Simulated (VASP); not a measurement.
Consider the following.

```
Be
1.0
    1.13335    -1.96302     0.00000
    1.13335     1.96302     0.00000
    0.00000     0.00000     3.55749
Be
2
Direct
  0.33333   0.66667   0.25000
  0.66667   0.33333   0.75000
```

Method: PBE GGA, VASP's PBE PAW potentials (set 64) (plane waves; VASP). Settings: 480 eV cut-off, 24×24×12 Γ-centred mesh, first-order Methfessel-Paxton smearing of 0.10 eV, potentials Be.

Each row applies one change to this cell, which was relaxed at other settings and keeps the small stress of the first row; at a fixed cut-off the stress holds a Pulay part, so it need not integrate to ΔE exactly. Stress is in GPa, positive when the cell is compressed.

```tsv
change	ΔE (meV/atom)	σxx	σyy	σzz	largest shear component, with its sign (GPa)	largest force (eV/Å)
none	0.0	-0.08	-0.08	0.41	0.00	0.000
biaxial strain of +0.5 % in the xy plane	0.4	-1.69	-1.69	0.19	0.00	0.000
biaxial strain of -0.5 % in the xy plane	0.4	1.62	1.62	0.60	0.00	0.000
biaxial strain of +1.0 % in the xy plane	1.6	-3.26	-3.26	0.04	0.00	0.000
biaxial strain of -1.0 % in the xy plane	1.6	3.41	3.41	0.77	0.00	0.000
biaxial strain of +1.5 % in the xy plane	3.6	-4.80	-4.80	-0.05	0.00	0.000
biaxial strain of -1.5 % in the xy plane	3.8	5.28	5.28	0.95	0.00	0.000
biaxial strain of +2.0 % in the xy plane	6.4	-6.23	-6.23	-0.21	0.00	0.000
biaxial strain of -2.0 % in the xy plane	6.8	7.25	7.25	1.11	0.00	0.000
biaxial strain of +2.5 % in the xy plane	9.9	-7.56	-7.56	-0.45	0.00	0.000
biaxial strain of -2.5 % in the xy plane	10.8	9.33	9.33	1.23	0.00	0.000
biaxial strain of +3.0 % in the xy plane	14.1	-8.82	-8.82	-0.69	0.00	0.000
biaxial strain of -3.0 % in the xy plane	15.8	11.48	11.48	1.38	0.00	0.000
```

Failed runs are left out, and for metals the shear rows, which the mesh's noise covers.

The compound is Be in the hcp structure.
